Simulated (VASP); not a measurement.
A convergence study with VASP on TiO$_{2}$ (space group no. 141 when undisturbed): a few settings are varied, all else stays as given below, so the limit is that of these other settings. One atom is moved off its site, so that forces are finite.

```yaml
crystal:
  lattice:
    - [-1.88304, 1.88304, 4.73123]
    - [1.88304, -1.88304, 4.73123]
    - [1.88304, 1.88304, -4.73123]
  atoms:
    - { symbol: Ti, position: [0.75528, 0.25528, 0.50000] }
    - { symbol: Ti, position: [0.00000, 0.00000, 0.00000] }
    - { symbol: O, position: [0.54200, 0.04200, 0.50000] }
    - { symbol: O, position: [0.79200, 0.79200, 0.00000] }
    - { symbol: O, position: [0.20800, 0.20800, 0.00000] }
    - { symbol: O, position: [0.95800, 0.45800, 0.50000] }
```

Calculation: LDA (Ceperley-Alder, Perdew-Zunger), VASP's LDA PAW potentials (set 64) (plane waves; VASP). The last row used: 400 eV cut-off, 9×9×9 Γ-centred mesh, Fermi-Dirac smearing of 0.020 eV, potentials Ti_sv O.

Gaps are read on the run's mesh, which can miss a band edge.

```tsv
setting	E (eV/atom)	pressure (GPa)	largest force (eV/Å)	gap on the mesh (eV)	irreducible k-points
EDIFF = 1E-01	…	…	…	…	125
EDIFF = 1E-02	-9.8120	-11.14	0.870	2.011	125
EDIFF = 1E-03	-9.8119	-9.10	0.872	2.033	125
EDIFF = 1E-04	-9.8119	…	0.875	…	125
EDIFF = 1E-05	-9.8119	-8.03	0.875	2.034	125
EDIFF = 1E-06	-9.8119	-8.08	0.875	2.033	125
EDIFF = 1E-07	-9.8119	-8.09	0.875	2.034	125
EDIFF = 1E-08	-9.8119	-8.08	0.875	2.034	125
EDIFF = 1E-10	-9.8119	-8.09	0.875	2.034	125
EDIFF = 1E-12	-9.8119	-8.09	0.875	2.034	125
```

Question: Fill in the missing entries.

Answer: 
- EDIFF = 1E-01, E (eV/atom): -9.8118
- EDIFF = 1E-01, pressure (GPa): -10.34
- EDIFF = 1E-01, largest force (eV/Å): 0.874
- EDIFF = 1E-01, gap on the mesh (eV): 2.010
- EDIFF = 1E-04, pressure (GPa): -8.63
- EDIFF = 1E-04, gap on the mesh (eV): 2.030

Left out are rungs that failed or repeat a setting and relaxations that didn't move; long series are thinned to 24 rows.

The structure is a typed TiO2 crystal (space group no. 141). The cell was not relaxed at this level, it is distorted from the ideal structure.
